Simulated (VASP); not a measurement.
MgSe (space group P6_3mc): computed properties

All values below come from PBEsol GGA, VASP's PBE PAW potentials (set 64) (plane waves; VASP 6.6.1).

```
Property                                                                                            Result
-----------------------------------------------  ---------------------------------------------------------
space group                                                                                   P6_3mc (186)
cell                                             a = b = 4.217 Å, c = 6.797 Å, α = β = 90.00°, γ = 120.00°
volume per atom                                                                              26.17 Å³/atom
band gap (over mesh and band path)                                                                 2.53 eV
smallest direct gap (over mesh and band path)                                                      2.53 eV
band-edge character without spin-orbit coupling                                             direct, Γ to Γ
band gap with spin-orbit coupling                                                                  2.43 eV
density                                                                                         3.28 g/cm³
```

```
CELL_PARAMETERS angstrom
      4.21743     0.00000     0.00000
     -2.10872     3.65241     0.00000
      0.00000     0.00000     6.79659
ATOMIC_POSITIONS crystal
  Mg 0.66667 0.33333 0.49821
  Mg 0.33333 0.66667 0.99821
  Se 0.66667 0.33333 0.87679
  Se 0.33333 0.66667 0.37679
```

The structure comes from a computed database's MgSe entry (P6_3mc); how it stands against other phases isn't given here. It was relaxed first. Symmetry was kept, so distortions that lower it aren't found.
